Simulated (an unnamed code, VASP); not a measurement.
## Cross-check of Si5Ir3O16 (random rutile alloy of IrO2 and SiO2) between VASP and the unnamed code

Wanted: the spread between two codes on one cell, functional and k mesh. Of the first pair: The structure shown is the start of the unnamed-code relaxation below; VASP solves that cell, so the two are compared at the walk's first step.

Method: plane waves, with VASP 6.6.1 beside it; revPBE, in the unnamed code.

## (1) The starting structure

The cell holds 96 atoms: 20 Si, 64 O and 12 Ir. Its edges and angles: a = 8.597 Å, b = 8.597 Å, c = 11.394 Å, α = 90.0°, β = 90.0°, γ = 90.0°. It derives from IrO2 (rutile), repeated 2×2×4. As first built, before any earlier steps moved the atoms or strained the cell (in the runner's words): rutile IrO2, 2 x 2 x 4 conventional cells, 20 of 32 Ir sites given to Si at random (x = 0.625), lattice by Vegard's rule (cell 4.299, 4.299, 2.848, 90, 90, 90); every coordinate displaced by a Gaussian of 0.07 A.

## (2) the unnamed code: relaxation, revPBE

The unnamed code runs on its default PAW (the set named soft_2) files.

The two programs are compared at the cell with which this relaxation starts, whose forces are those of its first step.

input.yaml reads:

```yaml
crystal:
  lattice:
    - [8.5972, 0.0, 0.0]
    - [0.0, 8.5972, 0.0]
    - [0.0, 0.0, 11.3936]
  atoms:
    - { symbol: Si, position: [0.01719, 0.01725, 0.00296] }
    - { symbol: Si, position: [0.24926, 0.24691, 0.12539] }
    - { symbol: O, position: [0.14603, 0.14441, 0.98833] }
    - { symbol: O, position: [0.33607, 0.35739, 0.00614] }
    - { symbol: O, position: [0.10532, 0.40743, 0.1324] }
    - { symbol: O, position: [0.40604, 0.09796, 0.12981] }
    - { symbol: Ir, position: [0.00011, 0.00461, 0.25328] }
    - { symbol: Ir, position: [0.25423, 0.24253, 0.36568] }
    - { symbol: O, position: [0.15073, 0.15141, 0.25651] }
    - { symbol: O, position: [0.33448, 0.3353, 0.24574] }
    - { symbol: O, position: [0.08282, 0.39352, 0.36992] }
    - { symbol: O, position: [0.40767, 0.08785, 0.38141] }
    - { symbol: Ir, position: [0.98752, 0.9949, 0.50409] }
    - { symbol: Ir, position: [0.25513, 0.23625, 0.6303] }
    - { symbol: O, position: [0.14019, 0.13953, 0.5115] }
    - { symbol: O, position: [0.34552, 0.36356, 0.51181] }
    - { symbol: O, position: [0.08651, 0.41414, 0.62249] }
    - { symbol: O, position: [0.40044, 0.09557, 0.6185] }
    - { symbol: Si, position: [0.01131, 0.00894, 0.75088] }
    - { symbol: Si, position: [0.25787, 0.23022, 0.87309] }
    - { symbol: O, position: [0.15096, 0.15141, 0.74899] }
    - { symbol: O, position: [0.3373, 0.34666, 0.75523] }
    - { symbol: O, position: [0.10348, 0.38788, 0.86619] }
    - { symbol: O, position: [0.40675, 0.08402, 0.88198] }
    - { symbol: Si, position: [0.99542, 0.49066, 0.00097] }
    - { symbol: Si, position: [0.26301, 0.73461, 0.11716] }
    - { symbol: O, position: [0.15821, 0.66155, 0.00362] }
    - { symbol: O, position: [0.35145, 0.84604, 0.00416] }
    - { symbol: O, position: [0.08505, 0.91317, 0.11845] }
    - { symbol: O, position: [0.41054, 0.60271, 0.12136] }
[... 60 atom lines left out ...]
    - { symbol: Si, position: [0.48873, 0.50268, 0.74693] }
    - { symbol: Si, position: [0.74805, 0.75303, 0.87719] }
    - { symbol: O, position: [0.64937, 0.64495, 0.76037] }
    - { symbol: O, position: [0.84331, 0.84626, 0.74705] }
    - { symbol: O, position: [0.61069, 0.91303, 0.88595] }
    - { symbol: O, position: [0.91502, 0.59934, 0.8818] }
kpoints:
  mp_grid: { grid: [2, 2, 1] }
hamiltonian:
  xc: revpbe
scf:
  occupations: { method: fermi_dirac, width: 0.05 }
output:
  forces: true
relax:
  f_tol: 0.05
  max_steps: 150
  cell: {}
```

Command:

```sh
$ dft run input.yaml --threads 4 --pin off --max-ram 15872MiB --backend cpu --events-out ev --progress --plain --runs-dir out
```

Numbers of over 12 decimals in the logs are rounded to 6 here.

The log of the run:

```text
Engine: dft, aarch64-unknown-linux-gnu
Pseudopotentials: kind: paw
Pseudopotential: Si, paw, valence charge 4, recommended cutoff 420 eV (normal), Si.paw
Pseudopotential: O, paw, valence charge 6, recommended cutoff 420 eV (normal), O.paw
Pseudopotential: Ir, paw, valence charge 17, recommended cutoff 420 eV (normal), Ir.paw
Functional definition: revPBE
  parameter kappa = 1.245
  parameter beta = 0.066725
  exchange = pbe_x(kappa = kappa, mu = beta*pi^2/3)
  correlation = pbe_c(beta = beta)
Crystal: 96 atoms, lattice volume = 842.122 Å³
Basis set: ecut = 420 eV, 16479 PW (Γ), exchange–correlation on 120×120×160 points (8 copies of the dense FFT grid, shifted against one another)
Bands: 430, of which v1, the nominal top of the filled ones, is band 334 counted from 1 (333 counted from 0)
Symmetry: 1 space group operations
Space group: P1 (ITA 1), of the structure as read, at distance tolerance 9.4e-5 Å
k-points: 4
Non-local potential: Si, projectors of the file, l = 0: 2, l = 1: 2, l = 2: 2
Non-local potential: O, projectors of the file, l = 0: 2, l = 1: 2, l = 2: 1
Non-local potential: Ir, projectors of the file, l = 0: 3, l = 1: 2, l = 2: 2, l = 3: 1
PAW form: soft (Blöchl's): semilocal exchange-correlation on the pseudo side does not see the compensation charge
PAW frozen core: Si, regenerated for the run's functional, and the local potential with it (the file was generated under x = pbe(κ = 0.804, μ = 0.219515), c = pbe(β = 0.066725))
PAW frozen core: O, regenerated for the run's functional, and the local potential with it (the file was generated under x = pbe(κ = 0.804, μ = 0.219515), c = pbe(β = 0.066725))
PAW frozen core: Ir, regenerated for the run's functional, and the local potential with it (the file was generated under x = pbe(κ = 0.804, μ = 0.219515), c = pbe(β = 0.066725))
PAW one-centre angular grid: Si, 110 points (default); XC on 64 Gauss nodes
PAW one-centre angular grid: O, 110 points (default); XC on 64 Gauss nodes
PAW one-centre angular grid: Ir, 590 points (default); XC on 64 Gauss nodes
Initial density: superposition of atomic densities (neutral atoms: chi_scale 0, normalization atom), corrected by the library's trained network
Initial wavefunctions: pseudopotential atomic-orbital guess
Functional: x = revpbe(κ = 1.245, μ = 0.219515), c = pbe(β = 0.066725)
SCF iter   1: F=—  HF=-192470.224268 eV  |F-HF|=—  |Δ(HF+E_count)|=         —  Δρ=1.74e-2  dr2=5.88e0  ethr=1.77e-3  ⟨swp⟩=6.0  Hψ=7145  notcnv=0  defer=91
preconditioner: auto → Kerker (q_TF=auto, 2.625 Å⁻¹)  [metal: Δε(μ)=0.020 eV  Ē_g=15.498 eV  σ=0.050 eV  W_gap=0.10  n_scr=244 (ndim 8)  ℏωp=30.6 eV  f_vac=0.000  D(μ)=17.36/eV (n_scr^D=98)]
SCF iter   2: F=—  HF=-192469.888076 eV  |F-HF|=—  |Δ(HF+E_count)|=   3.36e-1  Δρ=7.16e-3  dr2=1.53e0  ethr=8.81e-4  ⟨swp⟩=1.2  Hψ=1981  notcnv=0  defer=188
SCF iter   3: F=—  HF=-192469.784630 eV  |F-HF|=—  |Δ(HF+E_count)|=   1.03e-1  Δρ=2.85e-3  dr2=1.87e-1  ethr=2.30e-4  ⟨swp⟩=2.0  Hψ=1419  notcnv=0  defer=334
SCF iter   4: F=—  HF=-192469.763357 eV  |F-HF|=—  |Δ(HF+E_count)|=   2.13e-2  Δρ=1.50e-3  dr2=9.91e-2  ethr=2.79e-5  ⟨swp⟩=1.8  Hψ=1394  notcnv=0  defer=334
SCF iter   5: F=—  HF=-192469.755866 eV  |F-HF|=—  |Δ(HF+E_count)|=   7.49e-3  Δρ=5.55e-4  dr2=1.99e-2  ethr=1.48e-5  ⟨swp⟩=1.0  Hψ=1386  notcnv=0  defer=334
SCF iter   6: F=—  HF=-192469.753445 eV  |F-HF|=—  |Δ(HF+E_count)|=   2.42e-3  Δρ=3.19e-4  dr2=5.00e-3  ethr=2.97e-6  ⟨swp⟩=2.2  Hψ=2219  notcnv=0  defer=334
SCF iter   7: F=—  HF=-192469.752718 eV  |F-HF|=—  |Δ(HF+E_count)|=   7.27e-4  Δρ=2.07e-4  dr2=1.51e-3  ethr=7.48e-7  ⟨swp⟩=2.2  Hψ=2000  notcnv=0  defer=334
SCF iter   8: F=—  HF=-192469.752543 eV  |F-HF|=—  |Δ(HF+E_count)|=   1.75e-4  Δρ=9.32e-5  dr2=3.46e-4  ethr=2.26e-7  ⟨swp⟩=2.8  Hψ=2281  notcnv=0  defer=334
SCF iter   9: F=—  HF=-192469.752500 eV  |F-HF|=—  |Δ(HF+E_count)|=   4.28e-5  Δρ=4.55e-5  dr2=8.09e-5  ethr=5.18e-8  ⟨swp⟩=2.5  Hψ=2116  notcnv=0  defer=334
SCF iter  10: F=—  HF=-192469.751532 eV  |F-HF|=—  |Δ(HF+E_count)|=   9.68e-4  Δρ=2.41e-5  dr2=1.79e-5  ethr=1.21e-8  ⟨swp⟩=2.0  Hψ=2611  notcnv=0  defer=334
SCF iter  11: F=—  HF=-192469.751530 eV  |F-HF|=—  |Δ(HF+E_count)|=   2.52e-6  Δρ=1.30e-5  dr2=5.63e-6  ethr=2.68e-9  ⟨swp⟩=2.5  Hψ=2337  notcnv=0  defer=334
SCF iter  12: F=—  HF=-192469.751529 eV  |F-HF|=—  |Δ(HF+E_count)|=   6.20e-7  Δρ=6.70e-6  dr2=1.33e-6  ethr=8.43e-10  ⟨swp⟩=2.8  Hψ=2396  notcnv=0  defer=334
SCF iter  13: F=—  HF=-192469.751529 eV  |F-HF|=—  |Δ(HF+E_count)|=   9.77e-8  Δρ=3.47e-6  dr2=3.77e-7  ethr=2.00e-10  ⟨swp⟩=2.0  Hψ=2713  notcnv=0  defer=334
SCF iter  14: F=—  HF=-192469.751529 eV  |F-HF|=—  |Δ(HF+E_count)|=   3.71e-8  Δρ=1.83e-6  dr2=1.29e-7  ethr=5.64e-11  ⟨swp⟩=2.5  Hψ=2736  notcnv=0  defer=334
[...]
atom  93  O      0.00120612     0.00164794     0.00100264
  atom  94  O     -0.00261119    -0.00100649    -0.00113168
  atom  95  O     -0.00100616    -0.00042996     0.00030248
  atom  96  O      0.00045747    -0.00102356     0.00167795
  max |Σ_I F_I| component: 5.93e-7 eV/Å
--- Stress (GPa, compression-positive) ---
        0.018362       0.004044      -0.001118
        0.004044       0.029174      -0.000013
       -0.001118      -0.000014       0.013484
  P = ⅓ Tr σ = 0.0203 GPa (0.203 kbar)
--- Relaxed structure (9 steps of the walk, 9 accepted, 2 SCFs on fresh bases) ---
  F+E_penalty+E_count = -192508.14811718 eV   max|allowed force component| = 5.666e-3 eV/Å   (the final SCF, on the basis selected at the relaxed cell)
  cell:  # Å, volume = 892.2380 Å³
    - [8.768063, 0.016844, -0.000361565]
    - [0.016844, 8.800978, 0.00578429]
    - [-0.000479171, 0.00766573, 11.562397]
  atoms:
    - { symbol: Si, position: [0.00132437, -0.00894402, -0.00687725] }
    - { symbol: Si, position: [0.248628, 0.245449, 0.113824] }
    - { symbol: O, position: [0.154842, 0.150041, 0.999459] }
    - { symbol: O, position: [0.342173, 0.333648, -0.00155056] }
    - { symbol: O, position: [0.094554, 0.407835, 0.121948] }
    - { symbol: O, position: [0.407053, 0.088506, 0.119372] }
    - { symbol: Ir, position: [0.00386643, -0.00602836, 0.239198] }
    - { symbol: Ir, position: [0.250959, 0.250547, 0.366394] }
    - { symbol: O, position: [0.156258, 0.155340, 0.229570] }
    - { symbol: O, position: [0.342671, 0.343972, 0.231525] }
    - { symbol: O, position: [0.089207, 0.418211, 0.369406] }
    - { symbol: O, position: [0.408566, 0.087095, 0.357448] }
    - { symbol: Ir, position: [1.001220, 0.995796, 0.506382] }
    - { symbol: Ir, position: [0.253255, 0.250992, 0.633231] }
    - { symbol: O, position: [0.159033, 0.149902, 0.501626] }
    - { symbol: O, position: [0.359556, 0.350333, 0.499891] }
    - { symbol: O, position: [0.097996, 0.413680, 0.616818] }
    - { symbol: O, position: [0.409917, 0.087087, 0.643446] }
    - { symbol: Si, position: [-0.0025279, -0.00415942, 0.762993] }
    - { symbol: Si, position: [0.247964, 0.245941, 0.880793] }
    - { symbol: O, position: [0.147499, 0.153540, 0.769591] }
    - { symbol: O, position: [0.348129, 0.350196, 0.768938] }
    - { symbol: O, position: [0.102900, 0.403582, 0.892019] }
    - { symbol: O, position: [0.403580, 0.087974, 0.879914] }
    - { symbol: Si, position: [1.004800, 0.502574, 0.00308367] }
    - { symbol: Si, position: [0.250995, 0.749832, 0.120891] }
    - { symbol: O, position: [0.162904, 0.653502, -0.000648833] }
    - { symbol: O, position: [0.350992, 0.842235, -0.000601431] }
    - { symbol: O, position: [0.103247, 0.893177, 0.105491] }
    - { symbol: O, position: [0.396871, 0.607028, 0.122343] }
    - { symbol: Si, position: [0.000693094, 0.505839, 0.245274] }
    - { symbol: Si, position: [0.245878, 0.743973, 0.368540] }
    - { symbol: O, position: [0.152778, 0.654561, 0.245204] }
    - { symbol: O, position: [0.343520, 0.840770, 0.244179] }
    - { symbol: O, position: [0.105110, 0.892547, 0.372472] }
    - { symbol: O, position: [0.394093, 0.601305, 0.387827] }
    - { symbol: Si, position: [0.995928, 0.512980, 0.493733] }
    - { symbol: Ir, position: [0.250017, 0.750044, 0.629123] }
[...]
- { symbol: Ir, position: [0.000684731, 0.503794, 0.755907] }
    - { symbol: Si, position: [0.257062, 0.752532, 0.881565] }
[...]
- { symbol: Si, position: [0.498800, 0.995590, 0.998198] }
    - { symbol: Ir, position: [0.750941, 0.249055, 0.117493] }
[...]
- { symbol: Si, position: [0.501274, 0.991248, 0.240370] }
    - { symbol: Ir, position: [0.754782, 0.250486, 0.376101] }
[...]
- { symbol: Ir, position: [0.502853, -0.00845328, 0.499624] }
    - { symbol: Ir, position: [0.750847, 0.249320, 0.634237] }
[...]
- { symbol: Si, position: [0.502807, 0.992268, 0.762107] }
    - { symbol: Si, position: [0.745543, 0.245390, 0.876871] }
[...]
- { symbol: Ir, position: [0.501468, 0.501679, -0.00683011] }
    - { symbol: Si, position: [0.753958, 0.751658, 0.122204] }
[...]
- { symbol: Ir, position: [0.498139, 0.503467, 0.252250] }
    - { symbol: Si, position: [0.746620, 0.746352, 0.373932] }
[...]
- { symbol: Si, position: [0.499672, 0.506082, 0.505270] }
    - { symbol: Si, position: [0.746609, 0.745864, 0.628756] }
    - { symbol: O, position: [0.646760, 0.654659, 0.500436] }
    - { symbol: O, position: [0.829761, 0.840837, 0.501378] }
    - { symbol: O, position: [0.599553, 0.892350, 0.642348] }
    - { symbol: O, position: [0.899233, 0.606236, 0.614630] }
    - { symbol: Si, position: [0.504919, 0.502072, 0.749921] }
    - { symbol: Si, position: [0.754673, 0.752133, 0.877315] }
    - { symbol: O, position: [0.662041, 0.649959, 0.752975] }
    - { symbol: O, position: [0.848686, 0.840282, 0.756460] }
    - { symbol: O, position: [0.597925, 0.897740, 0.879675] }
    - { symbol: O, position: [0.904745, 0.604832, 0.892251] }
```

Elapsed: 8.3 min, on 4 threads of Arm Neoverse V1, shared host; peak memory 6.4 GiB.

## (3) VASP: single point, revPBE, start cell, pair 1

The same cell, functional, mesh and smearing now go to VASP, with its own data sets.

Lines of VASP's logs that name or quote its potential files are left out.

INCAR reads:

```
SYSTEM = Si5Ir3O16
PREC = Accurate
ENCUT = 520
EDIFF = 1E-06
NELM = 120
ISMEAR = -1
SIGMA = 0.05
LREAL = Auto
ALGO = Normal
GGA = RE
NBANDS = 360
LASPH = .TRUE.
LORBIT = 11
LWAVE = .FALSE.
LCHARG = .FALSE.
ISIF = 2
GGA_COMPAT = .FALSE.
KPAR = 4
```

POSCAR reads:

```
Si5Ir3O16
1.0
    8.5972000000      0.0000000000      0.0000000000
    0.0000000000      8.5972000000      0.0000000000
    0.0000000000      0.0000000000     11.3936000000
Si O Ir
20 64 12
Direct
    0.0171916438      0.0172498023      0.0029578009
    0.2492555716      0.2469059694      0.1253861817
    0.0113060066      0.0089447727      0.7508776857
    0.2578746569      0.2302144884      0.8730866451
    0.9954171125      0.4906597497      0.0009742311
    0.2630158656      0.7346112688      0.1171622665
    0.0109803192      0.5000930536      0.2527208257
    0.2499185781      0.7493253617      0.3866381126
    0.9890429442      0.4922649235      0.4980603146
    0.2483366678      0.7550597869      0.8673378037
    0.4978132415      0.9985344066      0.9992627440
    0.5065951705      0.9952193737      0.2455940177
    0.5078979203      0.9866584469      0.7512814211
    0.7399734797      0.2541059880      0.8681277208
    0.7578048667      0.7581421858      0.1276067266
    0.7647140930      0.7441143628      0.3629757057
    0.5041641465      0.4976155027      0.4962083977
    0.7547922579      0.7488368306      0.6306786266
    0.4887288885      0.5026752896      0.7469281000
    0.7480458754      0.7530358721      0.8771942143
    0.1460242870      0.1444074815      0.9883267799
    0.3360745359      0.3573954311      0.0061438000
    0.1053249895      0.4074349788      0.1323988906
    0.4060391755      0.0979621272      0.1298097177
    0.1507351231      0.1514097613      0.2565124280
    0.3344809938      0.3352952124      0.2457432243
    0.0828176616      0.3935234728      0.3699181997
    0.4076676127      0.0878541851      0.3814071057
    0.1401851766      0.1395338017      0.5114976829
    0.3455194715      0.3635602289      0.5118136498
[... 60 atom lines left out ...]
    0.7519075978      0.2573163356      0.1308015026
    0.7520937049      0.2582119760      0.3734816037
    0.4974293956      0.0201228307      0.4943564808
    0.7505932164      0.2532568743      0.6349178486
    0.4941957847      0.5061764295      0.0059682629
    0.4984646164      0.4885427814      0.2531684454
```

KPOINTS reads:

```
Automatic mesh
0
Gamma
2 2 1
0 0 0
```

PAW data sets: Si, O and Ir (PBE family, release 64).

Command:

```sh
$ mpirun -np 8 vasp_std
```

The log of the run:

```text
[banner, memory and clock lines left out]
running    8 mpi-ranks, on    1 nodes
[...]
|                                                                             |
|           W    W    AA    RRRRR   N    N  II  N    N   GGGG   !!!           |
|           W    W   A  A   R    R  NN   N  II  NN   N  G    G  !!!           |
|           W    W  A    A  R    R  N N  N  II  N N  N  G       !!!           |
|           W WW W  AAAAAA  RRRRR   N  N N  II  N  N N  G  GGG   !            |
|           WW  WW  A    A  R   R   N   NN  II  N   NN  G    G                |
|           W    W  A    A  R    R  N    N  II  N    N   GGGG   !!!           |
|                                                                             |
|     For optimal performance we recommend to set                             |
|       NCORE = 2 up to number-of-cores-per-socket                            |
|     NCORE specifies how many cores store one orbital (NPAR=cpu/NCORE).      |
|     This setting can greatly improve the performance of VASP for DFT.       |
[...]
|                                                                             |
|     You enforced a specific xc type in the INCAR file but a different       |
|     [... a line on the potential file left out ...]
|     I HOPE YOU KNOW WHAT YOU ARE DOING!                                     |
|                                                                             |

 LDA part: xc-table for (Slater+PW92), standard interpolation
 POSCAR, INCAR and KPOINTS ok, starting setup
[...]
entering main loop
       N       E                     dE             d eps       ncg     rms          rms(c)
DAV:   1     0.514339345687E+04    0.51434E+04   -0.29934E+05  2880   0.158E+03
DAV:   2    -0.514066103007E+02   -0.51948E+04   -0.48450E+04  2880   0.397E+02
DAV:   3    -0.698680269363E+03   -0.64727E+03   -0.62263E+03  3504   0.161E+02
DAV:   4    -0.729446174955E+03   -0.30766E+02   -0.30330E+02  3632   0.362E+01
[...]
DAV:  25    -0.630360792267E+03    0.20766E-05   -0.18879E-04  4360   0.357E-02    0.476E-02
DAV:  26    -0.630360780438E+03    0.11829E-04   -0.53282E-05  4288   0.192E-02    0.209E-02
DAV:  27    -0.630360779644E+03    0.79320E-06   -0.62982E-06  2792   0.910E-03
   1 F= -.63036078E+03 E0= -.63025454E+03  d E =-.212483E+00
```

Parts of OUTCAR (step 3):

```text
  FREE ENERGIE OF THE ION-ELECTRON SYSTEM (eV)
  ---------------------------------------------------
  free  energy   TOTEN  =      -630.3607796443 eV

  energy  without entropy=     -630.1482965221  energy(sigma->0) =     -630.25453808

[... 2 further parts left out ...]
[key lines of the parts left out:]
E-fermi :   8.7583
```

This run has no spin polarisation, so a moment on Ir, if there is one, isn't seen. The gap is under twice the smearing width, so the edge states are partly filled and the run can't tell a small gap from a semimetal.

## (4) Comparison

Known differences besides the potentials themselves: the data sets hold 668 valence electrons in the unnamed code (on its default PAW (the set named soft_2) files) and 572 in VASP; the cutoff is 420 eV in the unnamed code and 520 eV in VASP (PREC = Accurate, projectors in real space); the unnamed code makes its cores anew for this functional, VASP keeps those of its PBE data sets. Total energies have different zeros and are not compared.

Forces on 7 of the 96 atoms, those with the largest forces and the largest differences (eV/Å; atoms numbered as in POSCAR):

```csv
atom,"unnamed code x, y, z","VASP x, y, z"
O28,"-6.723, 6.288, -15.286","-6.981, 6.431, -16.014"
O52,"-5.473, 4.896, -10.050","-5.706, 5.149, -10.505"
O58,"8.251, 8.372, 3.564","8.835, 8.827, 3.690"
Ir86,"-1.718, 0.840, 16.478","-1.672, 0.906, 17.352"
Ir91,"-3.414, -3.328, -13.570","-3.529, -3.335, -14.251"
Ir93,"4.795, -13.986, 9.788","4.832, -14.569, 10.404"
Ir94,"0.901, 0.152, -13.395","0.901, 0.122, -14.090"
```

The forces differ by 188 meV/Å r.m.s., which is 4.9 % of the r.m.s. force of 3.821 eV/Å (both taken over all components). VASP's last cycles still show a density residual of 2e-03, so its state may not be settled.

## (5) the unnamed code: relaxation, revPBE

This run makes the geometry at which the two programs are then compared. The cell compared in this pair holds 892.24 Å³, against 842.12 Å³ for the pair before.

The structure compared here is the end of the unnamed-code relaxation.

This is the run of step 2 again, met here at its other cell.

(Continued in part 2 of 2.)

[Lines on the potential files, build, host, timing and source positions are cut from VASP's logs without a mark.]

[Logs are printed without paths, hosts, clocks, repeated set-up lines and the standing remarks that a program may print on its own settings, such as how far it seeks lower states.]

[Hosts, paths, dates, database ids (printed as entryN), source tags and the programs' standing remarks are cut or masked in the printed files.]

[VASP runs that did not converge can be left out without a line of their own.]
